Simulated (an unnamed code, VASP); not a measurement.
**Cross-check of HfMoS2O2 (1T-HfO2 under 2H-MoS2, AA') between VASP and the unnamed code**

Wanted: the spread between two codes on one cell, functional and k mesh. Of the first pair: The structure shown is the start of the unnamed-code relaxation below; VASP solves that cell, so the two are compared at the walk's first step.

Program: the unnamed code. Level of theory: plane waves, with VASP 6.6.1 beside it; PBE with D4. Results are calculated unless marked as measured.

## (1) The structure

The cell holds 6 atoms: 2 O, 1 Hf, 2 S and 1 Mo. Cell: a = 3.210 Å, b = 3.210 Å, c = 41.262 Å, α = 90.0°, β = 90.0°, γ = 120.0°. Vacuum lies along c. The height across the vacuum is the one that the program set for its solve, not the one typed.

As a file:

```cif
data_structure
_symmetry_space_group_name_H-M 'P 1'
_symmetry_Int_Tables_number 1
_cell_length_a 3.2100
_cell_length_b 3.2100
_cell_length_c 41.2624
_cell_angle_alpha 90.000
_cell_angle_beta 90.000
_cell_angle_gamma 120.000
_cell_volume 368.21
loop_
_atom_site_label
_atom_site_type_symbol
_atom_site_fract_x
_atom_site_fract_y
_atom_site_fract_z
_atom_site_occupancy
O1 O 0.66667 0.33333 0.21812 1
O2 O 0.33333 0.66667 0.27915 1
Hf3 Hf 0.00000 0.00000 0.24864 1
S4 S 0.00000 0.00000 0.35065 1
S5 S 0.00000 0.00000 0.42972 1
Mo6 Mo 0.33333 0.66667 0.39018 1
```

## (2) the unnamed code: relaxation, PBE with D4

The unnamed code runs on its default PAW (the set named soft_2) files.

The two programs are compared at the cell with which this relaxation starts, whose forces are those of its first step.

input.yaml

```yaml
crystal:
  lattice:
    - [3.21, 0.0, 0.0]
    - [-1.605, 2.7799415461, 0.0]
    - [0.0, 0.0, 26.7311886139]
  atoms:
    - { symbol: O, position: [0.6666666667, 0.3333333333, 0.3366853652] }
    - { symbol: Hf, position: [0.0, 0.0, 0.383794959] }
    - { symbol: O, position: [0.3333333333, 0.6666666667, 0.4309045528] }
    - { symbol: S, position: [0.0, 0.0, 0.5412625336] }
    - { symbol: Mo, position: [0.3333333333, 0.6666666667, 0.6022885842] }
    - { symbol: S, position: [0.0, 0.0, 0.6633146348] }
  periodic: [true, true, false]
kpoints:
  mp_grid: { grid: [12, 12, 1] }
hamiltonian:
  xc: pbe
  dispersion: d4
scf:
  occupations: { method: fermi_dirac, width: 0.05 }
  convergence: { dr2_threshold: 1.0e-09 }
relax:
  f_tol: 0.004
  max_steps: 90
  cell: {}
output:
  write_potential: true
  write_density: true
  volumetric_format: npy
```

On the command line:

```console
dft run input.yaml --threads 4 --pin off --max-ram 6144MiB --backend cpu --events-out ev --progress --plain --runs-dir out
```

Numbers of over 12 decimals in the logs are rounded to 6 here.

What it wrote:

```text
Warning: crystal.periodic: the lattice vector that does not repeat stood 0.000° off the slab's normal, 26.731 Å along it as the deck builds it. The run solves the slab on a vector along the normal, 41.262 Å long, with every atom where it was (on the deck's vector they left 18.00 Å outside them, and the widest stretch free of ions among them is 2.95 Å). A fractional position that the run reports is one of the run's ce [...]
Warning: relax.cell: scf.convergence.dr2_threshold = 1e-9 eV is looser than the 1.71009633573e-10 eV advised for a relaxation that steers and ends on the stress (1e-10 eV for each atom of the cell: 6, times the square of relax.cell.stress_2d_tol = 0.05 N/m over 18.7 Å (the atoms' height at the walk's start and 5 Å past either face), 2.669e-2 GPa, over a crystal's default 0.05). What an SCF threshold leaves in a stress goes as its square root, and in the free energy as the threshold itself, and one threshold admits the most on a small cell: [figures from the program's tests cut] Set scf.convergence.dr2_threshold to 1.71009633573e-10 eV or tighter. [rest of the remark cut]
crystal.periodic: the lattice vector that does not repeat stood 0.000° off the slab's normal, 26.731 Å along it as the deck builds it. The run solves the slab on a vector along the normal, 41.262 Å long, with every atom where it was (on the deck's vector they left 18.00 Å outside them, and the widest stretch free of ions among them is 2.95 Å). A fractional position that the run reports is one of the run's cell, which [...]
Engine: dft, aarch64-unknown-linux-gnu
Pseudopotentials: kind: paw
Pseudopotential: O, paw, valence charge 6, recommended cutoff 420 eV (normal), O.paw
Pseudopotential: Hf, paw, valence charge 26, recommended cutoff 420 eV (normal), Hf.paw
Pseudopotential: S, paw, valence charge 6, recommended cutoff 420 eV (normal), S.paw
Pseudopotential: Mo, paw, valence charge 14, recommended cutoff 420 eV (normal), Mo.paw
Functional definition: PBE
  parameter kappa = 0.804
  parameter beta = 0.066725
  exchange = pbe_x(kappa = kappa, mu = beta*pi^2/3)
[...]
SCF iter   8: F=-23625.234207 eV  HF=-23625.234207 eV  |F-HF|=3.42e-10  |Δ(HF+E_count)|=  2.91e-11  Δρ=3.07e-7  dr2=5.62e-10  ethr=1.56e-12  ⟨swp⟩=9.9  Hψ=6661  notcnv=0
SCF 8 converged in 8 iterations: F = -23625.234207 eV  dr2 = 5.62e-10
relax step   8: F+E_penalty+E_count = -23625.23420742 eV  Δ(F+E_penalty+E_count) = -2.817e-5 eV  max|allowed force component| = 2.790e-4 eV/Å  Δτ_max = 0.0016 Å  P = -0.001 N/m  Ω = 367.394 Å³  energy of the carried Pulay correction = +3.994e-4 eV  fix = [c, alpha, beta]  reactions: c -0.000 N/m  (8 SCF iters, accepted)
Initial wavefunctions: pseudopotential atomic-orbital guess (no wavefunctions were taken with the density)
iter 1 solved again at ethr=8.87e-8 eV; its pass at ethr=3.10e-3 eV (dr2=5.68e-5 eV) is discarded
SCF iter   1: F=—  HF=-23625.233864 eV  |F-HF|=—  |Δ(HF+E_count)|=         —  Δρ=6.37e-6  dr2=2.63e-8  ethr=8.87e-8  ⟨swp⟩=7.2  Hψ=9699  notcnv=0
preconditioner: auto → Resta (q_TF=auto, 2.039 Å⁻¹)  ε∞=2.4  [insulator: Δε(μ)=1.386 eV  Ē_g=11.226 eV  σ=0.050 eV  W_gap=1.00  n_scr=26 (ndim 8)  ℏωp=13.4 eV  f_vac=0.732  D(μ)=0.00/eV (n_scr^D=0)  ε∞_Penn≈2.4  vacuum switching on, ρ_ref=9.1e-3 e/Å³]
SCF iter   2: F=—  HF=-23625.233843 eV  |F-HF|=—  |Δ(HF+E_count)|=   2.09e-5  Δρ=3.16e-6  dr2=1.67e-8  ethr=4.11e-11  ⟨swp⟩=5.8  Hψ=2925  notcnv=0
SCF iter   3: F=—  HF=-23625.233843 eV  |F-HF|=—  |Δ(HF+E_count)|=   5.90e-9  Δρ=1.82e-6  dr2=6.84e-9  ethr=2.61e-11  ⟨swp⟩=3.2  Hψ=1412  notcnv=0
SCF iter   4: F=—  HF=-23625.233843 eV  |F-HF|=—  |Δ(HF+E_count)|=   2.40e-9  Δρ=6.44e-7  dr2=1.88e-9  ethr=1.07e-11  ⟨swp⟩=2.8  Hψ=1231  notcnv=0
SCF iter   5: F=-23625.233843 eV  HF=-23625.233843 eV  |F-HF|=2.55e-10  |Δ(HF+E_count)|=  1.46e-11  Δρ=1.78e-7  dr2=1.45e-10  ethr=1.56e-12  ⟨swp⟩=17.1  Hψ=6864  notcnv=0
SCF 9 converged in 5 iterations: F = -23625.233843 eV  dr2 = 1.45e-10
relax step   9: F+E_penalty+E_count = -23625.23384297 eV  Δ(F+E_penalty+E_count) = +3.645e-4 eV  max|allowed force component| = 2.798e-4 eV/Å  Δτ_max = 0.0000 Å  P = -0.008 N/m  Ω = 367.394 Å³  fix = [c, alpha, beta]  reactions: c -0.000 N/m  stress off target by 7.62e-3 N/m on what of the cell is left free  SCF on the basis re-selected at this cell (its energy is not comparable with the rows above)  (5 SCF iters)
basis re-selected at this cell: Δ(F+E_penalty+E_count) = +3.645e-4 eV, ΔP = -0.007 N/m vs the last step (what re-selecting the basis moved, of the pressure what is left beyond the Pulay correction that the steps carried, after the strain that the cell walked since its last selection, with what the two solves' SCF thresholds leave and, on support functions, any second-order correction that the steps lacked; it is no m [...]
WARN: The output density's exchange-correlation potential varies sharply where the density is thin. Do not read a vacuum level from v_tot or v_xc, or from such a field of the output density. On a cell that repeats whose density bears no net charge and no dipole along the vacuum's axis use v_es (v_loc + v_h of the components); under efield.dipole_correction with no amplitude use v_es + v_field, which holds any externa [...]
SCF converged after 5 iterations
Free energy (F): -23625.233843 eV
Harris-Foulkes:  -23625.233843 eV  (|F-HF|=2.55e-10)
Internal energy: -23625.233843 eV  (E = F + TS)
E sigma→0 (E₀):  -23625.233843 eV
Entropy (-TS):   -0.000000 eV (-0.000 meV/atom)
Fermi energy:    -5.168512 eV
--- Per-component energies (eV) ---
  E_band       = -1395.851885
  E_kinetic    = 1426.999734
  E_local      = -306938.223275  (includes V_loc(G=0)·N_el)
  E_nonlocal   = -947.666386
  E_hartree    = 152361.388943
  E_xc         = -825.719476
  E_vxc        = -858.902132  (∫ρ·V_xc dr)
  E_paw        = -11645.259767  (= ΣΔE_a)
  E_vpaw       = 1199.159697  (= ΣTr[D̂ρ^β])
  E_aug_tail   = 0.004961  (compensation charges beyond the density's cutoff)
  E_ewald      = 142944.726268
  E_disp       = -1.484846  (pairwise vdW)
  E_smearing   = -0.000000  (= −TS)
  E_closure    = 0.000000  (closes the sum)
  Σ components = -23625.233843   (vs F -23625.233843, Δ=0.00e0)
--- Forces (eV/Å), atoms counted from 1 ---
  atom   1  O      0.00000000    -0.00000000    -0.00004306
  atom   2  Hf     0.00000000     0.00000000    -0.00023043
  atom   3  O      0.00000000     0.00000000    -0.00011967
  atom   4  S      0.00000000    -0.00000000     0.00000538
  atom   5  Mo     0.00000000    -0.00000000     0.00027971
  atom   6  S      0.00000000    -0.00000000     0.00010755
  max |Σ_I F_I| component: 5.23e-7 eV/Å
--- 2D stress c σ (N/m, compression-positive) ---
       -0.007622       0.000000       0.000000
        0.000000      -0.007622      -0.000000
        0.000000      -0.000000      -0.000000
  P = ½ c Tr σ = -0.0076 N/m
--- Band table (eV; the first three rows and the last of 19) ---
  k-point 0: bands = ["-67.8832", "-66.9123", "-41.0352", "-40.8582", "-40.8582", "-36.8112", "-36.3203", "-36.3203", "-25.0685", "-23.3140", "-20.0802", "-18.7392", "-17.7285", "-17.7285", "-17.7217", "-17.6789", "-17.6789", "-17.6014", "-17.5592", "-11.7558", "-11.5023", "-11.5023", "-11.1600", "-8.7232", "-8.7232", "-8.6853", "-8.1271", "-8.1271", "-7.6128", "-7.6128", "-7.4770", "-5.8659", "-3.3223", "-3.3223", "-3.0391", "-3.0391", "-2.6758", "-2.6758", "-2.0292"]
  k-point 1: bands = ["-67.8804", "-66.9100", "-41.0305", "-40.8820", "-40.8636", "-36.7981", "-36.3859", "-36.3317", "-24.9541", "-23.3766", "-19.9810", "-18.7001", "-17.7251", "-17.7250", "-17.7197", "-17.6824", "-17.6795", "-17.6071", "-17.5684", "-11.6716", "-11.4530", "-11.4136", "-11.0683", "-8.9432", "-8.6653", "-8.6190", "-8.4195", "-8.2319", "-8.0647", "-7.7706", "-7.1017", "-5.9383", "-3.4446", "-3.2809", "-3.1515", "-3.1432", "-2.6951", "-2.5056", "-1.8344"]
  k-point 2: bands = ["-67.8727", "-66.9038", "-41.0178", "-40.9466", "-40.8783", "-36.7628", "-36.5588", "-36.3626", "-24.6536", "-23.5350", "-19.6993", "-18.5892", "-17.7159", "-17.7155", "-17.7128", "-17.6909", "-17.6810", "-17.6217", "-17.5908", "-11.5194", "-11.2427", "-11.1771", "-10.8478", "-9.4476", "-9.1839", "-8.8824", "-8.4807", "-8.3253", "-8.1483", "-8.1432", "-7.0060", "-6.2267", "-3.6619", "-3.4739", "-3.4190", "-2.7665", "-2.7287", "-2.0666", "-1.4768"]
  k-point 18: bands = ["-67.8355", "-66.8740", "-41.1202", "-41.0782", "-40.9566", "-36.9261", "-36.9222", "-36.5830", "-23.7627", "-23.7100", "-18.0381", "-17.9044", "-17.7135", "-17.7095", "-17.7091", "-17.6911", "-17.6474", "-17.6349", "-17.6346", "-11.3924", "-10.8404", "-10.8400", "-10.8073", "-10.5649", "-10.0494", "-9.6112", "-9.2238", "-9.0687", "-8.7175", "-8.6283", "-8.0620", "-6.0688", "-4.4803", "-2.9019", "-2.8328", "-2.3795", "-1.4202", "-1.3996", "-1.2282"]
  the weakly bound empty levels are not read free of the cell's end (no_gap_told)
--- Relaxed structure (8 steps of the walk, 8 accepted, 1 SCFs on fresh bases) ---
  F+E_penalty+E_count = -23625.23384297 eV   max|allowed force component| = 2.798e-4 eV/Å   (the final SCF, on the basis selected at the relaxed cell)
  cell:  # Å, volume = 367.3938 Å³
    - [3.206443, 0, 0]
    - [-1.603221, 2.776861, 0]
    - [0, 0, 41.262377]
  atoms:
    - { symbol: O, position: [0.666667, 0.333333, 0.230249] }
    - { symbol: Hf, position: [-9.25185853800447e-18, -5.242719838471787e-17, 0.254203] }
    - { symbol: O, position: [0.333333, 0.666667, 0.278001] }
    - { symbol: S, position: [-9.251858538004414e-18, -5.242719838471776e-17, 0.347190] }
    - { symbol: Mo, position: [0.333333, 0.666667, 0.384640] }
    - { symbol: S, position: [-9.251858538004414e-18, -5.242719838471776e-17, 0.422173] }
```

Wall time 91 s (4 threads of Arm Neoverse V1, shared host).

In the SCF lines HF is the Harris–Foulkes energy and dr2 the Hartree energy of the density residual, in eV; the loop may stop once dr2 is under the threshold and the program's other checks hold. Hψ counts applications of the Hamiltonian.

## (3) VASP: single point, PBE with D4, start cell, pair 1

The same cell, functional, mesh and smearing now go to VASP, with its own data sets.

Lines of VASP's logs that name or quote its potential files are left out.

INCAR

```
SYSTEM = HfMoS2O2
PREC = Accurate
ENCUT = 520
EDIFF = 1E-06
NELM = 120
ISMEAR = -1
SIGMA = 0.05
LREAL = .FALSE.
ALGO = Normal
GGA = PE
IVDW = 13
NBANDS = 30
LASPH = .TRUE.
LORBIT = 11
LWAVE = .FALSE.
LCHARG = .FALSE.
ISIF = 2
LDIPOL = .TRUE.
IDIPOL = 3
DIPOL = 0.5 0.5 0.319
LVHAR = .TRUE.
GGA_COMPAT = .FALSE.
EFERMI = MIDGAP
NELMDL = -8
KPAR = 2
```

POSCAR

```
HfMoS2O2
1.0
    3.2100000000      0.0000000000      0.0000000000
   -1.6050000000      2.7799420000      0.0000000000
    0.0000000000      0.0000000000     41.2623770000
O Hf S Mo
2 1 2 1
Direct
    0.6666666067      0.3333332134      0.2181163727
    0.3333332134      0.6666664269      0.2791548097
    0.0000000000      0.0000000000      0.2486355791
    0.0000000000      0.0000000000      0.3506485097
    0.0000000000      0.0000000000      0.4297180698
    0.3333332134      0.6666664269      0.3901832897
```

KPOINTS

```
Automatic mesh
0
Gamma
12 12 1
0 0 0
```

Potentials, in the order of the species: O, Hf_pv, S and Mo_sv (PBE family, release 64).

On the command line:

```console
mpirun -np 2 vasp_std
```

What it wrote:

```text
[banner, memory and clock lines left out]
running    2 mpi-ranks, on    1 nodes
 distrk:  each k-point on    1 cores,    2 groups
 distr:  one band on    1 cores,    1 groups

 POSCAR found type information on POSCAR O HfS Mo
 POSCAR found :  4 types and       6 ions
 LDA part: xc-table for (Slater+PW92), standard interpolation
 POSCAR, INCAR and KPOINTS ok, starting setup
 FFT: planning ... GRIDC
 FFT: planning ... GRID_SOFT
 FFT: planning ... GRID
 WAVECAR not read
 entering main loop
       N       E                     dE             d eps       ncg     rms          rms(c)
DAV:   1     0.404262881559E+03    0.40426E+03   -0.22984E+04  1460   0.126E+03
DAV:   2    -0.822266461104E+01   -0.41249E+03   -0.40283E+03  1584   0.299E+02
DAV:   3    -0.555708538585E+02   -0.47348E+02   -0.46722E+02  1358   0.992E+01
DAV:   4    -0.571223891509E+02   -0.15515E+01   -0.15408E+01  1464   0.184E+01
DAV:   5    -0.571724197318E+02   -0.50031E-01   -0.49971E-01  1494   0.290E+00
DAV:   6    -0.571734951911E+02   -0.10755E-02   -0.10750E-02  1508   0.466E-01
DAV:   7    -0.571735451270E+02   -0.49936E-04   -0.49932E-04  1488   0.845E-02
DAV:   8    -0.571735468962E+02   -0.17692E-05   -0.17686E-05  1378   0.154E-02    0.454E+01
DAV:   9    -0.513423747531E+02    0.58312E+01   -0.43431E+01  1280   0.338E+01    0.423E+01
DAV:  10    -0.504352609005E+02    0.90711E+00   -0.49740E+00  1326   0.154E+01    0.333E+01
DAV:  11    -0.527035418177E+02   -0.22683E+01   -0.65578E+00  1218   0.176E+01    0.145E+01
DAV:  12    -0.503148019253E+02    0.23887E+01   -0.66675E+00  1214   0.182E+01    0.354E+00
DAV:  13    -0.503102571381E+02    0.45448E-02   -0.92177E-01  1266   0.433E+00    0.203E+00
DAV:  14    -0.503072652381E+02    0.29919E-02   -0.58688E-02  1370   0.103E+00    0.988E-01
[...]
DAV:  26    -0.503027309207E+02   -0.22842E-04   -0.64180E-07   846   0.354E-03    0.324E-03
DAV:  27    -0.503027507540E+02   -0.19833E-04   -0.61331E-07   904   0.293E-03    0.197E-03
DAV:  28    -0.503027610156E+02   -0.10262E-04   -0.22474E-07   840   0.181E-03    0.154E-03
DAV:  29    -0.503027710106E+02   -0.99950E-05   -0.20169E-07   840   0.223E-03    0.851E-04
DAV:  30    -0.503027723086E+02   -0.12980E-05   -0.85487E-08   818   0.104E-03    0.726E-04
DAV:  31    -0.503027748691E+02   -0.25605E-05   -0.47217E-08   780   0.913E-04    0.310E-04
DAV:  32    -0.503027759076E+02   -0.10385E-05   -0.27642E-08   750   0.532E-04    0.338E-04
DAV:  33    -0.503027762928E+02   -0.38519E-06   -0.10114E-08   738   0.365E-04
   1 F= -.51699738E+02 E0= -.51699350E+02  d E =-.775278E-03
```

Hardware: 2 MPI ranks of Intel Xeon 6975P-C (Granite Rapids), shared host.

Parts of OUTCAR (step 3):

```text
ion  position               nearest neighbor table
   1  0.667  0.333  0.218-   3 2.24   3 2.24   3 2.24
   2  0.333  0.667  0.279-   3 2.24   3 2.24   3 2.24
   3  0.000  0.000  0.249-   1 2.24   1 2.24   2 2.24   1 2.24   2 2.24   2 2.24
   4  0.000  0.000  0.351-   6 2.47   6 2.47   6 2.47
   5  0.000  0.000  0.430-   6 2.47   6 2.47   6 2.47
   6  0.333  0.667  0.390-   4 2.47   5 2.47   4 2.47   4 2.47   5 2.47   5 2.47

  LATTYP: Found a hexagonal cell.
 ALAT       =     3.2100000000
 C/A-ratio  =    12.8543230530

 Subroutine GETGRP returns: Found  6 space group operations
 (whereof  6 operations were pure point group operations)

The static configuration has the point symmetry C_3v.

 Found     19 irreducible k-points:

   k-points           NKPTS =     19   k-points in BZ     NKDIM =     19   number of bands    NBANDS=     30

   dimension x,y,z NGX =    24 NGY =   24 NGZ =  320
   dimension x,y,z NGXF=    48 NGYF=   48 NGZF=  640

   ENCUT  =  520.0 eV  38.22 Ry    6.18 a.u.   5.97  5.97 76.72*2*pi/ulx,y,z

   NELECT =      48.0000    total number of electrons

 k-points in reciprocal lattice and weights: Automatic mesh
   0.00000000  0.00000000  0.00000000       0.007
   0.08333333 -0.00000000  0.00000000       0.042
   0.16666667 -0.00000000  0.00000000       0.042
   0.25000000 -0.00000000  0.00000000       0.042
   0.33333333  0.00000000  0.00000000       0.042
   0.41666667 -0.00000000  0.00000000       0.042
   0.50000000 -0.00000000  0.00000000       0.021
   0.08333333  0.08333333  0.00000000       0.042
   0.16666667  0.08333333  0.00000000       0.083
[...]
0.33333333  0.25000000  0.00000000       0.083
   0.33333333  0.33333333  0.00000000       0.014

 dipolmoment           0.000000      0.000000     -0.007672 electrons x Angstroem

 average (electrostatic) potential at core
       1 -78.9478       2 -78.9703       3 -47.1774       4 -94.2643       5 -94.2628
       6 -84.7284

 E-fermi :  -2.8064

 k-point     1 :       0.0000    0.0000    0.0000
  band No.  band energies     occupation
    ...
     20      -5.2395      2.00000
     21      -4.7664      2.00000
     22      -4.2445      2.00000
     23      -4.2445      2.00000
     24      -3.1527      1.99804
     25      -1.2985      0.00000
     26      -1.2985      0.00000
     27      -0.7009      0.00000
     28      -0.3577      0.00000
     29      -0.3577      0.00000
    ...

 k-point     2 :       0.0833   -0.0000    0.0000
  band No.  band energies     occupation
    ...
     20      -5.1405      2.00000
     21      -5.0967      2.00000
     22      -4.4013      2.00000
     23      -4.0781      2.00000
     24      -3.1922      1.99911
     25      -1.4119      0.00000
     26      -1.1540      0.00000
     27      -0.7120      0.00000
     28      -0.5200      0.00000
     29      -0.4845      0.00000
    ...

 k-point     3 :       0.1667   -0.0000    0.0000
  band No.  band energies     occupation
    ...
     20      -5.6221      2.00000
     21      -4.8671      2.00000
     22      -4.7709      2.00000
     23      -4.1018      2.00000
     24      -3.3857      1.99998
     25      -1.7070      0.00000
     26      -0.9526      0.00000
     27      -0.7646      0.00000
     28      -0.6259      0.00000
     29      -0.5965      0.00000
    ...

  DFT-D4 for vdW energy calculation

  Edisp (eV):   -1.39696

  Total      -6.78638    -6.78638   -15.39117     0.00000    -0.00000    -0.00000
  in kB     -29.52934   -29.52935   -66.97107     0.00000    -0.00000    -0.00000
  external pressure =      -42.01 kB  Pullay stress =        0.00 kB

  energy-cutoff  :      520.00
  volume of cell :      368.21
      direct lattice vectors                 reciprocal lattice vectors
     3.210000000  0.000000000  0.000000000     0.311526480  0.179859868  0.000000000
    -1.605000000  2.779942000  0.000000000     0.000000000  0.359719735  0.000000000
     0.000000000  0.000000000 41.262377000     0.000000000  0.000000000  0.024235153

 POSITION                                       TOTAL-FORCE (eV/Angst)
 -----------------------------------------------------------------------------------
      1.60500      0.92665      9.00000        -0.000000     -0.000000      4.185230
     -0.00000      1.85329     11.51859        -0.000000     -0.000000     -4.172910
      0.00000      0.00000     10.25930        -0.000000     -0.000000      0.011301
      0.00000      0.00000     14.46859         0.000000     -0.000000      1.435867
      0.00000      0.00000     17.73119         0.000000     -0.000000     -1.420270
     -0.00000      1.85329     16.09989         0.000000      0.000000     -0.039219
 -----------------------------------------------------------------------------------
    total drift:                                0.000001      0.002428     -0.000319

  FREE ENERGIE OF THE ION-ELECTRON SYSTEM (eV)
  ---------------------------------------------------
  free  energy   TOTEN  =       -51.6997377090 eV

  energy  without entropy=      -51.6989624308  energy(sigma->0) =      -51.69935007

 vacuum level on the upper side and lower side of the slab         2.889         3.044

 total charge
# of ion       s       p       d       tot
------------------------------------------
    1        1.572   3.364   0.000   4.936
    2        1.573   3.365   0.000   4.938
    3        0.292   6.515   1.324   8.130
    4        1.365   2.302   0.000   3.667
    5        1.364   2.303   0.000   3.667
    6        2.270   6.189   3.832  12.292
--------------------------------------------------
tot          8.437  24.038   5.156  37.631

[... 3 further parts left out ...]
```

This run has no spin polarisation, so a moment on Mo, if there is one, isn't seen. Harder data sets than Hf_pv exist (the GW ones), and pressures, volumes and forces can shift noticeably with them.

(Continued in part 2 of 2.)

[Lines on the potential files, build, host, timing and source positions are cut from VASP's logs without a mark.]

[Logs are printed without paths, hosts, clocks, repeated set-up lines and the standing remarks that a program may print on its own settings, such as how far it seeks lower states.]

[Hosts, paths, dates, database ids (printed as entryN), source tags and the programs' standing remarks are cut or masked in the printed files.]

[VASP runs that did not converge can be left out without a line of their own.]
